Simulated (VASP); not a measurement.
Method: PBE GGA, VASP's PBE PAW potentials (set 64) (plane waves; VASP 6.6.1).

Input for VASP

### INCAR
```
ALGO = Normal
EDIFF = 1E-6
EDIFFG = -0.02
ENCUT = 500
GGA = PE
IBRION = 2
ISIF = 3
ISMEAR = 1
LASPH = .True.
LCHARG = .False.
LMAXMIX = 6
LREAL = .False.
LWAVE = .False.
NELM = 100
NSW = 40
PREC = Accurate
PSTRESS = 300
SIGMA = 0.1
SYSTEM = HgSe
```

### KPOINTS
```
K-points
0
gamma
  11 11 11
0 0 0
```

POSCAR:
```
HgSe
1
   -0.0000000000     2.8209367494     2.8209367494
    2.8209367494    -0.0000000000     2.8209367494
    2.8209367494     2.8209367494     0.0000000000
Hg Se
1 1
Direct
  1.0000000000   1.0000000000   1.0000000000
  0.2500000000   0.2500000000   0.2500000000
```

POTCAR, in this order: Hg Se (PBE.64 set). Program: vasp_std.

What VASP printed:

OUTCAR:
```
 ion  position               nearest neighbor table
   1  0.000  0.000  0.000-   2 2.44   2 2.44   2 2.44   2 2.44
   2  0.250  0.250  0.250-   1 2.44   1 2.44   1 2.44   1 2.44
  LATTYP: Found a face centered cubic cell.
 ALAT       =     5.6418734988
 Subroutine PRICEL returns:
 Original cell was already a primitive cell.
 Subroutine GETGRP returns: Found 24 space group operations
The static configuration has the point symmetry T_d .
The dynamic configuration has the point symmetry T_d .
 Subroutine INISYM returns: Found 24 space group operations
 Subroutine IBZKPT returns following result:
 Found     56 irreducible k-points:

 Following reciprocal coordinates:
            Coordinates               Weight
  0.000000  0.000000  0.000000      1.000000
  0.090909  0.000000  0.000000      8.000000
  0.181818  0.000000  0.000000      8.000000
  0.272727  0.000000  0.000000      8.000000
  0.363636  0.000000  0.000000      8.000000
  0.454545  0.000000  0.000000      8.000000
  0.090909  0.090909  0.000000      6.000000
  0.181818  0.090909  0.000000     24.000000
  0.272727  0.090909  0.000000     24.000000
...
```

**OSZICAR**
```
       N       E                     dE             d eps       ncg     rms          rms(c)
DAV:   1     0.117961280858E+03    0.11796E+03   -0.90340E+03  1488   0.125E+03
DAV:   2     0.101683799686E+01   -0.11694E+03   -0.11153E+03  1616   0.291E+02
DAV:   3    -0.328118380096E+01   -0.42980E+01   -0.42828E+01  1796   0.578E+01
DAV:   4    -0.330053676549E+01   -0.19353E-01   -0.19346E-01  1526   0.397E+00
DAV:   5    -0.330063005204E+01   -0.93287E-04   -0.93286E-04  1771   0.260E-01    0.148E+01
DAV:   6    -0.297251781392E+01    0.32811E+00   -0.62175E-01  1849   0.132E+01    0.103E+01
DAV:   7    -0.295137778226E+01    0.21140E-01   -0.24579E-01  1576   0.449E+00    0.280E+00
DAV:   8    -0.294760013017E+01    0.37777E-02   -0.39232E-02  1546   0.308E+00    0.328E-01
DAV:   9    -0.294736723513E+01    0.23290E-03   -0.36581E-03  1611   0.884E-01    0.138E-01
DAV:  10    -0.294737939007E+01   -0.12155E-04   -0.15725E-04  1606   0.179E-01    0.300E-02
DAV:  11    -0.294739064441E+01   -0.11254E-04   -0.23948E-05  1561   0.498E-02    0.902E-03
DAV:  12    -0.294739118703E+01   -0.54262E-06   -0.48075E-06  1711   0.371E-02
   1 F= 0.54592152E+01 E0= 0.54591654E+01  d E =0.545922E+01
```

OUTCAR:
```
------------------------ aborting loop because EDIFF is reached ----------------------------------------
  FORCE on cell =-STRESS in cart. coord.  units (eV):
  Direction    XX          YY          ZZ          XY          YZ          ZX
  --------------------------------------------------------------------------------------
  Total        8.3800321      8.3800321      8.3800321     -0.0000000      0.0000000     -0.0000000
  in kB      299.0516647    299.0516647    299.0516647     -0.0000000      0.0000000     -0.0000000
  external PRESSURE =      -0.9483353 kB  Pullay stress =     300.0000000 kB
  volume of cell :       44.90
      direct lattice vectors                 reciprocal lattice vectors
     0.000000000  2.820936749  2.820936749    -0.177246087  0.177246087  0.177246087
     2.820936749  0.000000000  2.820936749     0.177246087 -0.177246087  0.177246087
     2.820936749  2.820936749  0.000000000     0.177246087  0.177246087 -0.177246087
  FREE ENERGIE OF THE ION-ELECTRON SYSTEM (eV)
  ---------------------------------------------------
  free  energy   TOTEN  =        -2.9473911870 eV

  energy  without entropy=       -2.9475406421  energy(sigma->0) =       -2.94744101
  enthalpy is  TOTEN    =         5.4592152061 eV   P V=        8.4066063932

 reached required accuracy - stopping structural energy minimisation
```
(Selected blocks of OUTCAR.)

The compound is HgSe in the zinc blende structure. It was relaxed first under an external pressure of 30 GPa.
